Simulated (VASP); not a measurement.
VASP input:

INCAR:
```
NELM  =  100   # most electronic steps
ISMEAR  =  0   # Gaussian
ALGO  =  Normal   # blocked Davidson
LASPH  =  .TRUE.
PREC  =  Accurate
LWAVE  =  .FALSE.
LREAL  =  .FALSE.
GGA  =  PE
ENCUT  =  480
LCHARG  =  .FALSE.
SIGMA  =  0.05   # width (eV)
LMAXMIX  =  4
SYSTEM  =  Mg2Ge
EDIFF  =  1E-7   # SCF stop (eV)
ISIF  =  2
```

POSCAR:
```
Mg2Ge
1
   -0.0480662894     3.2044192910     3.2044192910
    3.2044192910    -0.0480662894     3.2044192910
    3.1563530017     3.1563530017     0.0000000000
Mg Ge
2 1
Direct
  0.2500000000   0.2500000000   0.2500000000
  0.7500000000   0.7500000000   0.7500000000
  1.0000000000   0.0000000000   0.0000000000
```

**KPOINTS**
```
Automatic mesh
0
Gamma
8 8 8
0 0 0
```

POTCAR, in this order: Mg Ge_d (PBE.64 set). Program: vasp_std.

**Question.** Translate this PBE calculation to Quantum ESPRESSO's pw.x.

**Answer.** One equivalent input (not run):
```
&CONTROL
  calculation = 'scf'
  pseudo_dir = './pseudo'
  outdir = './out'
  tprnfor = .true.
  tstress = .true.
/
&SYSTEM
  ibrav = 0
  nat = 3
  ntyp = 2
  ecutwfc = 84
  occupations = 'smearing'
  smearing = 'gaussian'
  degauss = 0.003675
  input_dft = 'pbe'
/
&ELECTRONS
  conv_thr = 7.3e-09
  electron_maxstep = 100
/
ATOMIC_SPECIES
  Mg 24.305 Mg.upf
  Ge 72.630 Ge.upf
CELL_PARAMETERS angstrom
    -0.0480663    3.2044193    3.2044193
     3.2044193   -0.0480663    3.2044193
     3.1563530    3.1563530    0.0000000
ATOMIC_POSITIONS crystal
  Mg   0.2500000  0.2500000  0.2500000
  Mg   0.7500000  0.7500000  0.7500000
  Ge   1.0000000  0.0000000  0.0000000
K_POINTS automatic
  8 8 8 0 0 0
```
Limits of the translation: the potentials are each code's own (VASP's PAW set, PseudoDojo norm-conserving files in pw.x), so ENCUT and ecutwfc are chosen apart and not converted; conv_thr bounds pw.x's estimated SCF error, while EDIFF bounds the energy change between steps.

The compound is Mg2Ge in the antifluorite structure. This cell was strained or had an atom moved on purpose.
